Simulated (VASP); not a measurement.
VASP runs on PbO (litharge) share one base input (PBE GGA, plane waves, VASP's PBE PAW potentials (set 64)) and change the settings named in each case.

File KPOINTS:
```
Automatic mesh
0
Gamma
5 5 4
0 0 0
```

**INCAR**
```
SYSTEM = PbO
PREC = Accurate
ENCUT = 520
EDIFF = 1E-6
NELM = 100
ALGO = Normal
LREAL = .FALSE.
LASPH = .TRUE.
ISMEAR = 0
SIGMA = 0.05
GGA = PE
LMAXMIX = 4
LWAVE = .FALSE.
LCHARG = .FALSE.
ISIF = 2
```

File POSCAR:
```
PbO
10.3103820
  0.3949200912   0.0000000000   0.0000000000
  0.0000000000   0.3931893115   0.0000000000
  0.0000000000   0.0000000000   0.5000000000
Pb O
2 2
Cart
  0.1974600456   0.0000000000   0.3825000000
  0.0000000000   0.1965946558   0.1175000000
  0.1974600456   0.1965946558   0.0000000000
  0.0027553575   0.0000000000   0.0000000000
```

POTCAR, in this order: Pb_d O (PBE.64 set). Program: vasp_std.

| change | E(σ→0) (eV/atom) | pressure (GPa) | largest force (eV/Å) |
|---|---|---|---|
| base run | -5.3707 | -0.70 | 0.424 |
| POTCAR Pb O (PBE.64 set) | -5.4190 | -1.38 | 0.565 |
| ENCUT = 800, POTCAR Pb_d O_h (PBE.64 set) | -5.3728 | -1.97 | ___ |
| POTCAR Pb_d O_s (PBE.64 set) | -5.3714 | -0.71 | 0.423 |
| ENCUT = 800 | -5.3734 | ___ | ___ |

### Question
Complete the blanks.

### Answer

- ENCUT = 800, pressure (GPa): -0.67
- ENCUT = 800, largest force (eV/Å): 0.430
- ENCUT = 800, POTCAR Pb_d O_h (PBE.64 set), largest force (eV/Å): 0.427

Energies of different potentials or functionals have different zeros. Unless said otherwise, spin-orbit coupling is left out, though it shifts the bands of the heavy elements here.

Left out are runs that ran out of time, are held back, or changed the cell or the kind of run, fixed moments of cells without a moment, rows past the twelfth, gaps on odd meshes, pressures of charged cells and columns that move by less than the noise.

The compound is PbO in the litharge structure, slightly strained and with one O atom moved off its site. The cell was not relaxed at this level, forces remain on its atoms.

The more negative pressure with the hard potential O_h is most likely Pulay stress: its plane-wave basis is not converged for stress at 800 eV, though the energy and forces hardly change. It should not be read as a different equilibrium volume.
